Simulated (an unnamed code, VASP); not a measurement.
# Al5Cu33: VASP beside the unnamed code, part 2 of 2

One calculation is typed for both programs; each brings its own data sets. How far apart do they land? The cell is taken from a series of runs on this material, whose earlier steps may have relaxed, scaled, displaced or heated it; both programs get it as it stands.

VASP 6.6.1 and the unnamed code.

So far: Starting point; the unnamed code: single point, PBE.

## Step 3: VASP: single point, PBE

Level of this step: PBE; plane waves and PAW (Al, Cu) (VASP).

The same cell, functional, mesh and smearing now go to VASP, with its own data sets.

Lines of VASP's logs that name or quote its potential files are left out.

The input, INCAR:

```
SYSTEM = Al5Cu33
PREC = Accurate
ENCUT = 520
EDIFF = 1E-06
NELM = 120
ISMEAR = -1
SIGMA = 0.1
LREAL = Auto
ALGO = Normal
GGA = PE
NBANDS = 440
LASPH = .TRUE.
LORBIT = 11
LWAVE = .FALSE.
LCHARG = .FALSE.
ISIF = 2
GGA_COMPAT = .FALSE.
KPAR = 4
```

The input, POSCAR:

```
Al5Cu33
1.0
    7.3699600000      0.0000000000      0.0000000000
    1.8424900000      6.6431900000      0.0000000000
    0.0000000000      0.0000000000     19.8096000000
Al Cu
10 66
Direct
    0.1789400000      0.2614200000      0.0012800000
    0.3912400000      0.4937200000      0.0588000000
    0.1546500000      0.3822500000      0.2497400000
    0.5066200000      0.0523600000      0.9347600000
    0.1636600000      0.3140600000      0.8674400000
    0.1438100000      0.4561400000      0.6209100000
    0.9682700000      0.0631300000      0.0686700000
    0.6205600000      0.5166400000      0.4942100000
    0.8416800000      0.6405500000      0.7006200000
    0.6288300000      0.4500100000      0.6270700000
    0.2893800000      0.8466600000      0.9995200000
    0.4838600000      0.0792600000      0.0662300000
    0.0697900000      0.6956900000      0.0946400000
    0.1773800000      0.3103200000      0.1253000000
    0.2703900000      0.9203600000      0.1417800000
    0.3644800000      0.5491900000      0.1804800000
    0.4617500000      0.1465000000      0.1958600000
    0.0571100000      0.7746400000      0.2269000000
    0.2514900000      0.9932900000      0.2752500000
    0.3461300000      0.6197500000      0.3062100000
    0.4457800000      0.2195000000      0.3201100000
    0.0358200000      0.8509100000      0.3574400000
    0.1333500000      0.4623900000      0.3728600000
    0.2329500000      0.0669700000      0.4070200000
    0.3196100000      0.6976800000      0.4330300000
    0.4206000000      0.3022700000      0.4378400000
    0.0187900000      0.9278600000      0.4998800000
    0.1225400000      0.5098700000      0.4976300000
    0.3780100000      0.4504600000      0.9404100000
    0.0781900000      0.7033600000      0.9099400000
    0.2695000000      0.9235900000      0.8606800000
    0.3652500000      0.5473500000      0.8210000000
    0.4633500000      0.1539100000      0.8043800000
    0.0612600000      0.7774700000      0.7770200000
    0.1516900000      0.3935800000      0.7461100000
    0.2479600000      0.0010800000      0.7255500000
    0.3425300000      0.6264900000      0.6958400000
    0.4413900000      0.2192300000      0.6781400000
    0.0397600000      0.8509600000      0.6409400000
    0.2327800000      0.0648000000      0.5900100000
    0.3282000000      0.6921200000      0.5635400000
    0.4332200000      0.2885800000      0.5550700000
    0.6848800000      0.2634300000      0.0002500000
    0.7957300000      0.8296000000      0.0016500000
    0.8787500000      0.4654400000      0.0611400000
    0.5821500000      0.7117700000      0.0961900000
    0.6690900000      0.3098000000      0.1279000000
    0.7690000000      0.9211800000      0.1476000000
    0.8618100000      0.5467700000      0.1803800000
    0.9638200000      0.1504700000      0.1963200000
    0.5561000000      0.7723200000      0.2286200000
    0.6542500000      0.3831500000      0.2501300000
    0.7503600000      0.9958000000      0.2757000000
    0.8439300000      0.6206900000      0.3055100000
    0.9431400000      0.2210300000      0.3211600000
    0.5392600000      0.8482100000      0.3598500000
    0.6365500000      0.4573700000      0.3718400000
    0.7326900000      0.0700000000      0.4092700000
    0.8312600000      0.6988500000      0.4338900000
    0.9282900000      0.3017700000      0.4388800000
    0.5197000000      0.9248400000      0.4988900000
    0.8839600000      0.4726300000      0.9420000000
    0.9782800000      0.0762500000      0.9341700000
    0.5717300000      0.6867700000      0.9085000000
    0.6771400000      0.3041800000      0.8743700000
    0.7767700000      0.9117000000      0.8566100000
    0.8594400000      0.5457900000      0.8216800000
    0.9590200000      0.1500100000      0.8020100000
    0.5498400000      0.7820500000      0.7763900000
    0.6506200000      0.3899900000      0.7505600000
    0.7485300000      0.0078300000      0.7255500000
    0.9446500000      0.2279400000      0.6774000000
    0.5351600000      0.8476400000      0.6408000000
    0.7364100000      0.0573400000      0.5912400000
    0.8271500000      0.6856300000      0.5662900000
    0.9203000000      0.2961600000      0.5567700000
```

The input, KPOINTS:

```
Automatic mesh
0
Gamma
2 2 1
0 0 0
```

PAW data sets: Al and Cu (PBE family, release 64).

Launch:

```bash
> mpirun -np 8 vasp_std
```

Numbers of over 12 decimals in the logs are rounded to 6 here.

Log:

```text
[banner, memory and clock lines left out]
running    8 mpi-ranks, on    1 nodes
[...]
|                                                                             |
|           W    W    AA    RRRRR   N    N  II  N    N   GGGG   !!!           |
|           W    W   A  A   R    R  NN   N  II  NN   N  G    G  !!!           |
|           W    W  A    A  R    R  N N  N  II  N N  N  G       !!!           |
|           W WW W  AAAAAA  RRRRR   N  N N  II  N  N N  G  GGG   !            |
|           WW  WW  A    A  R   R   N   NN  II  N   NN  G    G                |
|           W    W  A    A  R    R  N    N  II  N    N   GGGG   !!!           |
|                                                                             |
|     For optimal performance we recommend to set                             |
|       NCORE = 2 up to number-of-cores-per-socket                            |
|     NCORE specifies how many cores store one orbital (NPAR=cpu/NCORE).      |
|     This setting can greatly improve the performance of VASP for DFT.       |
|     The default, NCORE=1 might be grossly inefficient on modern             |
|     multi-core architectures or massively parallel machines. Do your        |
|     Unfortunately you need to use the default for GW and RPA                |
|     calculations (for HF NCORE is supported but not extensively tested      |
|     yet).                                                                   |
|                                                                             |

 LDA part: xc-table for (Slater+PW92), standard interpolation
 POSCAR, INCAR and KPOINTS ok, starting setup
[...]
entering main loop
       N       E                     dE             d eps       ncg     rms          rms(c)
DAV:   1     0.868827132755E+04    0.86883E+04   -0.29423E+05  3520   0.285E+03
DAV:   2     0.144743864251E+04   -0.72408E+04   -0.70479E+04  3520   0.687E+02
DAV:   3    -0.189144669757E+03   -0.16366E+04   -0.15435E+04  3520   0.313E+02
DAV:   4    -0.351670755662E+03   -0.16253E+03   -0.14780E+03  4056   0.126E+02
[...]
DAV:  22    -0.285158749396E+03    0.39483E-05   -0.26285E-05  3936   0.500E-02    0.938E-03
DAV:  23    -0.285158748123E+03    0.12733E-05   -0.10056E-05  3624   0.318E-02    0.555E-03
DAV:  24    -0.285158748981E+03   -0.85766E-06   -0.38323E-06  2712   0.212E-02
   1 F= -.28515875E+03 E0= -.28479889E+03  d E =-.719726E+00
```

From OUTCAR (step 3):

```text
  FREE ENERGIE OF THE ION-ELECTRON SYSTEM (eV)
  ---------------------------------------------------
  free  energy   TOTEN  =      -285.1587489806 eV

  energy  without entropy=     -284.4390224934  energy(sigma->0) =     -284.79888574

[... 2 further parts left out ...]
[key lines of the parts left out:]
E-fermi :   7.3843
```

The run ends at a pressure of -1.12 GPa, with forces up to 0.23 eV/Å.

## Step 4: Side by side

Known differences besides the potentials themselves: the data sets hold 1284 valence electrons in the unnamed code (on its default PAW (the set named soft_2) files) and 756 in VASP; the cutoff is 420 eV in the unnamed code and 520 eV in VASP (PREC = Accurate, projectors in real space). Total energies have different zeros and are not compared.

Forces on 8 of the 76 atoms, those with the largest forces and the largest differences (eV/Å; atoms numbered as in POSCAR):

```csv
atom,"unnamed code x, y, z","VASP x, y, z"
Al4,"-0.054, 0.210, 0.019","-0.066, 0.223, 0.021"
Al5,"0.024, 0.054, 0.164","0.033, 0.050, 0.171"
Al7,"-0.011, 0.098, -0.054","0.002, 0.105, -0.063"
Al8,"0.006, -0.131, -0.043","0.005, -0.134, -0.031"
Al9,"-0.058, -0.093, -0.102","-0.059, -0.112, -0.119"
Cu20,"-0.035, -0.020, -0.122","-0.035, -0.020, -0.122"
Cu29,"0.135, -0.027, -0.088","0.138, -0.022, -0.087"
Cu45,"-0.035, -0.139, -0.062","-0.037, -0.138, -0.065"
```

The forces differ by 3.8 meV/Å r.m.s., which is 7.3 % of the r.m.s. force of 0.052 eV/Å (both taken over all components).

## Step 5: Results

```json
{"r.m.s. force difference (single point, PBE)": "3.8 meV/Å"}
```

**Reading.** The r.m.s. force difference is 3.8 meV/Å (single point, PBE), within the 12 meV/Å picked in this series as the mark of a large difference. The data sets hold unlike numbers of valence electrons (1284 in the unnamed code and 756 in VASP), so part of the differences may come from the potentials. How closely two codes agree says nothing of how well the functional describes the real material.

[Lines on the potential files, build, host, timing and source positions are cut from VASP's logs without a mark.]

[Logs are printed without paths, hosts, clocks, repeated set-up lines and the standing remarks that a program may print on its own settings, such as how far it seeks lower states.]

[Hosts, paths, dates, database ids (printed as entryN), source tags and the programs' standing remarks are cut or masked in the printed files.]

[VASP runs that did not converge can be left out without a line of their own.]
